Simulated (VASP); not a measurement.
Computed with PBEsol GGA, VASP's PBE PAW potentials (set 64) (plane waves; VASP).

A VASP calculation is set up with these files.

**INCAR**
```
SYSTEM = CdSe
PREC = Accurate
ENCUT = 500
EDIFF = 1E-6
NELM = 100
ALGO = Normal
LREAL = .FALSE.
LASPH = .TRUE.
ISMEAR = 0
SIGMA = 0.05
GGA = PS
LMAXMIX = 4
LWAVE = .FALSE.
LCHARG = .FALSE.
IBRION = 2
ISIF = 3
NSW = 40
EDIFFG = -0.02
PSTRESS = 200
```

**POSCAR**
```
CdSe
1
    4.1160393471     0.0000000000     0.0000000000
   -2.0580196736     3.5645942025     0.0000000000
    0.0000000000     0.0000000000     6.7215522744
Cd Se
2 2
Direct
  0.3333330000   0.6666670000   0.9997936312
  0.6666670000   0.3333330000   0.4997936312
  0.3333330000   0.6666670000   0.3752063688
  0.6666670000   0.3333330000   0.8752063688
```

KPOINTS:
```
Automatic mesh
0
Gamma
6 6 4
0 0 0
```

POTCAR, in this order: Cd Se (PBE.64 set). Program: vasp_std.

The resulting files:

File OUTCAR:
```
 ion  position               nearest neighbor table
   1  0.333  0.667  1.000-   4 2.52   4 2.52   4 2.52   3 2.52
   2  0.667  0.333  0.500-   3 2.52   3 2.52   3 2.52   4 2.52
   3  0.333  0.667  0.375-   2 2.52   2 2.52   2 2.52   1 2.52
   4  0.667  0.333  0.875-   1 2.52   1 2.52   1 2.52   2 2.52
  LATTYP: Found a hexagonal cell.
 ALAT       =     4.1160393471
 C/A-ratio  =     1.6330145821
 Subroutine PRICEL returns:
 Original cell was already a primitive cell.
 Subroutine GETGRP returns: Found 12 space group operations
The static configuration has the point symmetry C_3v.
 The point group associated with its full space group is C_6v.
The dynamic configuration has the point symmetry C_3v.
 Subroutine INISYM returns: Found 12 space group operations
 Subroutine IBZKPT returns following result:
 Found     21 irreducible k-points:

 Following reciprocal coordinates:
            Coordinates               Weight
  0.000000  0.000000  0.000000      1.000000
  0.166667  0.000000  0.000000      6.000000
  0.333333  0.000000  0.000000      6.000000
  0.500000  0.000000  0.000000      3.000000
  0.166667  0.166667  0.000000      6.000000
  0.333333  0.166667  0.000000     12.000000
  0.333333  0.333333  0.000000      2.000000
  0.000000  0.000000  0.250000      2.000000
  0.166667  0.000000  0.250000     12.000000
  0.333333  0.000000  0.250000     12.000000
  0.500000  0.000000  0.250000      6.000000
  0.166667  0.166667  0.250000     12.000000
  0.333333  0.166667  0.250000     24.000000
  0.333333  0.333333  0.250000      4.000000
  0.000000  0.000000  0.500000      1.000000
  0.166667  0.000000  0.500000      6.000000
  0.333333  0.000000  0.500000      6.000000
  0.500000  0.000000  0.500000      3.000000
  0.166667  0.166667  0.500000      6.000000
  0.333333  0.166667  0.500000     12.000000
  0.333333  0.333333  0.500000      2.000000
   k-points           NKPTS =     21   k-points in BZ     NKDIM =     21   number of bands    NBANDS=     22
   number of dos      NEDOS =    301   number of ions     NIONS =      4
   total plane-waves  NPLWV =  45000
   dimension x,y,z NGX =    30 NGY =   30 NGZ =   50
   dimension x,y,z NGXF=    60 NGYF=   60 NGZF=  100
   ions per type =               2   2
   PREC   = accura    normal or accurate (medium, high low for compatibility)
   ISTART =      0    job   : 0-new  1-cont  2-samecut
   ICHARG =      2    charge: 1-file 2-atom 10-const
   ISPIN  =      1    spin polarized calculation?
   LNONCOLLINEAR =      F non collinear calculations
   LSORBIT =      F    spin-orbit coupling
   INIWAV =      1    electr: 0-lowe 1-rand  2-diag
   ENCUT  =  500.0 eV  36.75 Ry    6.06 a.u.   7.50  7.50 12.25*2*pi/ulx,y,z
   NELM   =    100;   NELMIN=  2; NELMDL= -5     # of ELM steps
   EDIFF  = 0.1E-05   stopping-criterion for ELM
   LREAL  =      F    real-space projection
   NLSPLINE    = F    spline interpolate recip. space projectors
   LMAXMIX     =    4 max onsite mixed and CHGCAR
   VOSKOWN=      0    Vosko Wilk Nusair interpolation
   EDIFFG = -.2E-01   stopping-criterion for IOM
   NSW    =     40    number of steps for IOM
   NBLOCK =      1;   KBLOCK =     40    inner block; outer block
   IBRION =      2    ionic relax: 0-MD 1-quasi-New 2-CG
   NFREE  =      1    steps in history (QN), initial steepest desc. (CG)
   ISIF   =      3    stress and relaxation
   ISYM   =      2    0-nonsym 1-usesym 2-fastsym
   TEIN   =    0.0    initial temperature
   TEBEG  =    0.0;   TEEND  =   0.0 temperature during run
   SMASS  =  -3.00    Nose mass-parameter (am)
   PSTRESS=  200.0 pullay stress
   NELECT =      36.0000    total number of electrons
   EFERMI =   0.00;   METHOD = LEGACY
   ISMEAR =     0;   SIGMA  =   0.05  broadening in eV -4-tet -1-fermi 0-gaus
...
```

OSZICAR:
```
...
       N       E                     dE             d eps       ncg     rms          rms(c)
DAV:   1    -0.111993556277E+02    0.92698E-02   -0.86104E-03   966   0.939E-01    0.112E-01
DAV:   2    -0.111991329714E+02    0.22266E-03   -0.72103E-04  1020   0.369E-01    0.460E-02
DAV:   3    -0.111991117150E+02    0.21256E-04   -0.65323E-05  1040   0.735E-02    0.396E-02
DAV:   4    -0.111991095223E+02    0.21928E-05   -0.10151E-05   984   0.276E-02    0.509E-03
DAV:   5    -0.111991091630E+02    0.35922E-06   -0.32540E-06   846   0.257E-02
   7 F= 0.81274199E-01 E0= 0.81274199E-01  d E =-.166712E-03
       N       E                     dE             d eps       ncg     rms          rms(c)
DAV:   1    -0.111985082211E+02    0.60130E-03   -0.69533E-02   924   0.180E+00    0.104E-01
DAV:   2    -0.111982207940E+02    0.28743E-03   -0.72475E-04  1088   0.259E-01    0.588E-02
DAV:   3    -0.111980919980E+02    0.12880E-03   -0.24962E-04  1014   0.124E-01    0.210E-02
DAV:   4    -0.111980897048E+02    0.22932E-05   -0.30247E-05  1026   0.496E-02    0.119E-02
DAV:   5    -0.111980892114E+02    0.49340E-06   -0.69661E-07   564   0.693E-03
   8 F= 0.80996732E-01 E0= 0.80996732E-01  d E =-.277467E-03
       N       E                     dE             d eps       ncg     rms          rms(c)
DAV:   1    -0.111986649243E+02   -0.57522E-03   -0.62566E-01   924   0.541E+00    0.310E-01
DAV:   2    -0.111960728938E+02    0.25920E-02   -0.65251E-03  1094   0.775E-01    0.176E-01
DAV:   3    -0.111949164653E+02    0.11564E-02   -0.22745E-03  1014   0.373E-01    0.632E-02
DAV:   4    -0.111948960255E+02    0.20440E-04   -0.27312E-04  1014   0.150E-01    0.358E-02
DAV:   5    -0.111948913150E+02    0.47105E-05   -0.69592E-06  1038   0.210E-02    0.176E-02
DAV:   6    -0.111948911197E+02    0.19533E-06   -0.32234E-06   924   0.137E-02
   9 F= 0.80195488E-01 E0= 0.80195488E-01  d E =-.107871E-02
       N       E                     dE             d eps       ncg     rms          rms(c)
DAV:   1    -0.112030057192E+02   -0.81144E-02   -0.25030E+00   924   0.108E+01    0.619E-01
DAV:   2    -0.111926421316E+02    0.10364E-01   -0.26243E-02  1094   0.154E+00    0.351E-01
DAV:   3    -0.111880463785E+02    0.45958E-02   -0.92007E-03  1014   0.749E-01    0.127E-01
DAV:   4    -0.111879694077E+02    0.76971E-04   -0.10916E-03  1020   0.300E-01    0.716E-02
DAV:   5    -0.111879496700E+02    0.19738E-04   -0.27944E-05  1050   0.426E-02    0.358E-02
DAV:   6    -0.111879485675E+02    0.11026E-05   -0.13377E-05  1026   0.276E-02    0.573E-03
DAV:   7    -0.111879485256E+02    0.41870E-07   -0.15958E-06   596   0.128E-02
  10 F= 0.78659397E-01 E0= 0.78659397E-01  d E =-.261480E-02
       N       E                     dE             d eps       ncg     rms          rms(c)
DAV:   1    -0.112308176117E+02   -0.42869E-01   -0.10010E+01   930   0.216E+01    0.123E+00
DAV:   2    -0.111894011476E+02    0.41416E-01   -0.10627E-01  1094   0.306E+00    0.700E-01
DAV:   3    -0.111713142089E+02    0.18087E-01   -0.37518E-02  1020   0.151E+00    0.258E-01
DAV:   4    -0.111710371588E+02    0.27705E-03   -0.43648E-03   990   0.605E-01    0.144E-01
DAV:   5    -0.111709513013E+02    0.85857E-04   -0.11636E-04  1050   0.889E-02    0.735E-02
DAV:   6    -0.111709454854E+02    0.58159E-05   -0.55687E-05  1038   0.564E-02    0.114E-02
DAV:   7    -0.111709453472E+02    0.13828E-06   -0.72034E-06   966   0.259E-02
  11 F= 0.76800715E-01 E0= 0.76800715E-01  d E =-.447348E-02
       N       E                     dE             d eps       ncg     rms          rms(c)
DAV:   1    -0.113577124811E+02   -0.18677E+00   -0.40114E+01   930   0.432E+01    0.246E+00
DAV:   2    -0.111931861391E+02    0.16453E+00   -0.44599E-01  1076   0.608E+00    0.139E+00
DAV:   3    -0.111235615517E+02    0.69625E-01   -0.15142E-01  1014   0.302E+00    0.538E-01
DAV:   4    -0.111224654554E+02    0.10961E-02   -0.17417E-02  1008   0.121E+00    0.295E-01
DAV:   5    -0.111220581629E+02    0.40729E-03   -0.51717E-04  1050   0.191E-01    0.154E-01
DAV:   6    -0.111220236260E+02    0.34537E-04   -0.24290E-04  1040   0.119E-01    0.240E-02
DAV:   7    -0.111220231907E+02    0.43529E-06   -0.33243E-05   990   0.546E-02    0.142E-02
DAV:   8    -0.111220236709E+02   -0.48020E-06   -0.26327E-06   936   0.965E-03
  12 F= 0.80505198E-01 E0= 0.80505198E-01  d E =-.769000E-03
       N       E                     dE             d eps       ncg     rms          rms(c)
DAV:   1    -0.113164355953E+02   -0.19441E+00   -0.26903E+01   930   0.361E+01    0.216E+00
DAV:   2    -0.112108666045E+02    0.10557E+00   -0.29244E-01  1074   0.549E+00    0.116E+00
DAV:   3    -0.111680215610E+02    0.42845E-01   -0.69900E-02  1020   0.202E+00    0.498E-01
DAV:   4    -0.111641315928E+02    0.38900E-02   -0.10834E-02  1056   0.876E-01    0.219E-01
DAV:   5    -0.111639490027E+02    0.18259E-03   -0.58781E-04  1008   0.207E-01    0.805E-02
DAV:   6    -0.111639524166E+02   -0.34139E-05   -0.87806E-05  1062   0.777E-02    0.221E-02
DAV:   7    -0.111639527094E+02   -0.29275E-06   -0.50069E-06   984   0.264E-02
  13 F= 0.76774895E-01 E0= 0.76774895E-01  d E =-.449930E-02
       N       E                     dE             d eps       ncg     rms          rms(c)
DAV:   1    -0.111643291424E+02   -0.37673E-03   -0.25873E-02   936   0.114E+00    0.897E-02
DAV:   2    -0.111641136344E+02    0.21551E-03   -0.38137E-04  1062   0.196E-01    0.483E-02
DAV:   3    -0.111640247334E+02    0.88901E-04   -0.19575E-04  1026   0.109E-01    0.174E-02
DAV:   4    -0.111640239391E+02    0.79428E-06   -0.23207E-05   966   0.434E-02    0.896E-03
DAV:   5    -0.111640234842E+02    0.45485E-06   -0.50567E-07   534   0.686E-03
  14 F= 0.76603388E-01 E0= 0.76603388E-01  d E =-.171507E-03
       N       E                     dE             d eps       ncg     rms          rms(c)
DAV:   1    -0.111667908643E+02   -0.27669E-02   -0.23321E-01   942   0.342E+00    0.269E-01
DAV:   2    -0.111648339085E+02    0.19570E-02   -0.34458E-03  1062   0.589E-01    0.145E-01
DAV:   3    -0.111640261262E+02    0.80778E-03   -0.17914E-03  1008   0.331E-01    0.518E-02
DAV:   4    -0.111640202978E+02    0.58284E-05   -0.21118E-04   984   0.132E-01    0.269E-02
DAV:   5    -0.111640163605E+02    0.39373E-05   -0.51297E-06  1038   0.205E-02    0.135E-02
DAV:   6    -0.111640161705E+02    0.19001E-06   -0.21668E-06   570   0.112E-02
  15 F= 0.76229994E-01 E0= 0.76229994E-01  d E =-.544901E-03
       N       E                     dE             d eps       ncg     rms          rms(c)
DAV:   1    -0.111741050757E+02   -0.10089E-01   -0.93165E-01   942   0.684E+00    0.535E-01
DAV:   2    -0.111662845956E+02    0.78205E-02   -0.13821E-02  1062   0.118E+00    0.290E-01
DAV:   3    -0.111630721645E+02    0.32124E-02   -0.71891E-03  1014   0.662E-01    0.103E-01
DAV:   4    -0.111630497728E+02    0.22392E-04   -0.84325E-04   978   0.263E-01    0.538E-02
DAV:   5    -0.111630337617E+02    0.16011E-04   -0.20822E-05  1044   0.413E-02    0.270E-02
DAV:   6    -0.111630330293E+02    0.73241E-06   -0.96687E-06  1026   0.227E-02
  16 F= 0.76099466E-01 E0= 0.76099466E-01  d E =-.675429E-03
       N       E                     dE             d eps       ncg     rms          rms(c)
DAV:   1    -0.111648612937E+02   -0.18275E-02   -0.11350E-01   936   0.239E+00    0.189E-01
DAV:   2    -0.111639177269E+02    0.94357E-03   -0.16642E-03  1068   0.411E-01    0.101E-01
DAV:   3    -0.111635288828E+02    0.38884E-03   -0.85123E-04  1008   0.229E-01    0.360E-02
DAV:   4    -0.111635252283E+02    0.36545E-05   -0.10127E-04   990   0.908E-02    0.186E-02
DAV:   5    -0.111635233445E+02    0.18838E-05   -0.24131E-06   954   0.141E-02    0.927E-03
DAV:   6    -0.111635232432E+02    0.10131E-06   -0.10732E-06   480   0.788E-03
  17 F= 0.76052459E-01 E0= 0.76052459E-01  d E =-.722436E-03
```

File OUTCAR:
```
------------------------ aborting loop because EDIFF is reached ----------------------------------------
  FORCE on cell =-STRESS in cart. coord.  units (eV):
  Direction    XX          YY          ZZ          XY          YZ          ZX
  --------------------------------------------------------------------------------------
  Total       11.2004844     11.2004433     11.2352208     -0.0000000     -0.0000000      0.0000000
  in kB      199.3043998    199.3036668    199.9225077     -0.0000000     -0.0000000      0.0000000
  external PRESSURE =      -0.4898086 kB  Pullay stress =     200.0000000 kB
  volume of cell :       90.04
      direct lattice vectors                 reciprocal lattice vectors
     3.925340278 -0.000000000  0.000000000     0.254754984  0.147083129  0.000000000
    -1.962670139  3.399438148 -0.000000000     0.000000000  0.294166258  0.000000000
    -0.000000000 -0.000000000  6.747549034     0.000000000  0.000000000  0.148201961
  FREE ENERGIE OF THE ION-ELECTRON SYSTEM (eV)
  ---------------------------------------------------
  free  energy   TOTEN  =       -11.1635232432 eV

  energy  without entropy=      -11.1635232432  energy(sigma->0) =      -11.16352324
  enthalpy is  TOTEN    =         0.0760524592 eV   P V=       11.2395757024

 reached required accuracy - stopping structural energy minimisation
```
(Selected blocks of OUTCAR.)

### CONTCAR
```
CdSe
   1.00000000000000
     3.9253402779528619   -0.0000000003872576    0.0000000000000000
    -1.9626701393594899    3.3994381481007530   -0.0000000000000000
    -0.0000000000000000   -0.0000000000000000    6.7475490338523434
  Cd              Se
     2     2
Direct
     0.3333330000000032    0.6666669999999968    0.0072922074302423
     0.6666669999999968    0.3333330000000032    0.5072922074302421
     0.3333330000000032    0.6666669999999968    0.3677077925697577
     0.6666669999999968    0.3333330000000032    0.8677077925697581
```

Energy and stress use the plane-wave basis of the starting cell.

The structure was generated: CdSe was put into the wurtzite type (P6_3mc), which need not be its known phase. This run relaxes it under an external pressure of 20 GPa. Symmetry was kept, so distortions that lower it aren't found.
